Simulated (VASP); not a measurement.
Level of theory: optB86b-vdW, VASP's PBE PAW potentials (set 64) (plane waves; VASP).

VASP ran on this input.

**KPOINTS**
```
k-points along high-symmetry lines
15
Line-mode
Reciprocal
  0.000000   0.000000   0.000000 ! GAMMA
  0.000000   0.500000   0.000000 ! X

  0.000000   0.500000   0.000000 ! X
  0.500000   0.500000   0.000000 ! M

  0.500000   0.500000   0.000000 ! M
  0.000000   0.000000   0.000000 ! GAMMA

  0.000000   0.000000   0.000000 ! GAMMA
  0.500000   0.500000   0.500000 ! R

  0.500000   0.500000   0.500000 ! R
  0.000000   0.500000   0.000000 ! X

  0.500000   0.500000   0.500000 ! R
  0.500000   0.500000   0.000000 ! M
```

File POSCAR:
```
TlCl
1
    3.8097732023     0.0000000000     0.0000000000
    0.0000000000     3.8097732023     0.0000000000
    0.0000000000     0.0000000000     3.8097732023
Tl Cl
1 1
Direct
  0.0000000000   0.0000000000   0.0000000000
  0.5000000000   0.5000000000   0.5000000000
```

### INCAR
```
AGGAC  =  0.0
ALGO  =  Normal
EDIFF  =  1E-7
ENCUT  =  520
GGA  =  MK
ICHARG  =  11
ISMEAR  =  0
LASPH  =  .TRUE.
LCHARG  =  .FALSE.
LMAXMIX  =  4
LORBIT  =  11
LREAL  =  .FALSE.
LUSE_VDW  =  .TRUE.
LWAVE  =  .FALSE.
NELM  =  100
PARAM1  =  0.1234
PARAM2  =  1.0
PREC  =  Accurate
SIGMA  =  0.05
SYSTEM  =  TlCl
```

POTCAR, in this order: Tl_d Cl (PBE.64 set). Program: vasp_std. Read from the step before: CHGCAR.

The run wrote:

File OUTCAR:
```
 ion  position               nearest neighbor table
   1  0.000  0.000  0.000-   2 3.30   2 3.30   2 3.30   2 3.30   2 3.30   2 3.30   2 3.30   2 3.30
  LATTYP: Found a simple cubic cell.
 ALAT       =     3.8097732023
 Subroutine PRICEL returns:
 Original cell was already a primitive cell.
 Subroutine GETGRP returns: Found 48 space group operations
The static configuration has the point symmetry O_h .
The dynamic configuration has the point symmetry O_h .
 Subroutine INISYM returns: Found 48 space group operations
   k-points           NKPTS =     90   k-points in BZ     NKDIM =     90   number of bands    NBANDS=     14
   number of dos      NEDOS =    301   number of ions     NIONS =      2
   total plane-waves  NPLWV =  21952
   dimension x,y,z NGX =    28 NGY =   28 NGZ =   28
   dimension x,y,z NGXF=    56 NGYF=   56 NGZF=   56
   ions per type =               1   1
   PREC   = accura    normal or accurate (medium, high low for compatibility)
   ISTART =      0    job   : 0-new  1-cont  2-samecut
   ICHARG =     11    charge: 1-file 2-atom 10-const
   ISPIN  =      1    spin polarized calculation?
   LNONCOLLINEAR =      F non collinear calculations
   LSORBIT =      F    spin-orbit coupling
   INIWAV =      1    electr: 0-lowe 1-rand  2-diag
   ENCUT  =  520.0 eV  38.22 Ry    6.18 a.u.   7.08  7.08  7.08*2*pi/ulx,y,z
   NELM   =    100;   NELMIN=  2; NELMDL= -5     # of ELM steps
...
```

### OSZICAR
```
       N       E                     dE             d eps       ncg     rms          rms(c)
DAV:   1     0.102501012871E+03    0.10250E+03   -0.10350E+04  2632   0.127E+03
DAV:   2     0.254232666126E+01   -0.99959E+02   -0.96348E+02  3162   0.256E+02
DAV:   3    -0.118804559764E+01   -0.37304E+01   -0.37253E+01  2736   0.445E+01
DAV:   4    -0.121530788517E+01   -0.27262E-01   -0.27260E-01  3042   0.453E+00
DAV:   5    -0.121566861990E+01   -0.36073E-03   -0.36073E-03  2928   0.509E-01
DAV:   6    -0.121567612797E+01   -0.75081E-05   -0.75081E-05  3036   0.699E-02
DAV:   7    -0.121567629847E+01   -0.17050E-06   -0.17050E-06  3042   0.101E-02
DAV:   8    -0.121567630242E+01   -0.39508E-08   -0.39679E-08  2142   0.164E-03
   1 F= -.12156763E+01 E0= -.12156763E+01  d E =-.211898E-17
```

OUTCAR:
```
 val. band max:        2.8086230098   @ k =   0.0000   0.5000   0.0000

 cond. band min:       4.8401696008   @ k =   0.0000   0.5000   0.0000



 k-point     1 :       0.0000    0.0000    0.0000
  band No.  band energies     occupation
      1     -11.0254      2.00000
      2      -7.1359      2.00000
      3      -7.1359      2.00000
      4      -6.8749      2.00000
      5      -6.8749      2.00000
      6      -6.8749      2.00000
      7      -1.8377      2.00000
      8       1.2229      2.00000
      9       1.2229      2.00000
     10       1.2229      2.00000
     11      10.6465      0.00000
     12      10.6465      0.00000
     13      10.6517      0.00000
     14      10.6518      0.00000

 k-point     2 :       0.0000    0.0357    0.0000
  band No.  band energies     occupation
      1     -11.0222      2.00000
      2      -7.1357      2.00000
      3      -7.1336      2.00000
      4      -6.8760      2.00000
      5      -6.8760      2.00000
      6      -6.8748      2.00000
      7      -1.8510      2.00000
      8       1.2283      2.00000
      9       1.2283      2.00000
     10       1.2341      2.00000
     11      10.2516      0.00000
     12      10.6299      0.00000
     13      10.6299      0.00000
     14      10.6594      0.00000

 k-point     3 :       0.0000    0.0714    0.0000
  band No.  band energies     occupation
      1     -11.0128      2.00000
      2      -7.1352      2.00000
      3      -7.1266      2.00000
      4      -6.8793      2.00000
      5      -6.8793      2.00000
      6      -6.8745      2.00000
      7      -1.8899      2.00000
      8       1.2439      2.00000
      9       1.2439      2.00000
     10       1.2671      2.00000
     11       9.8079      0.00000
     12      10.5809      0.00000
     13      10.5809      0.00000
     14      10.6824      0.00000

 k-point     4 :       0.0000    0.1071    0.0000
  band No.  band energies     occupation
      1     -10.9976      2.00000
...
```

The density is held fixed in this step, so its total energy and stress have no physical meaning. Unless said otherwise, spin-orbit coupling is left out, though it shifts the bands of the heavy elements here.

The compound is TlCl in the CsCl type structure. It was relaxed first.
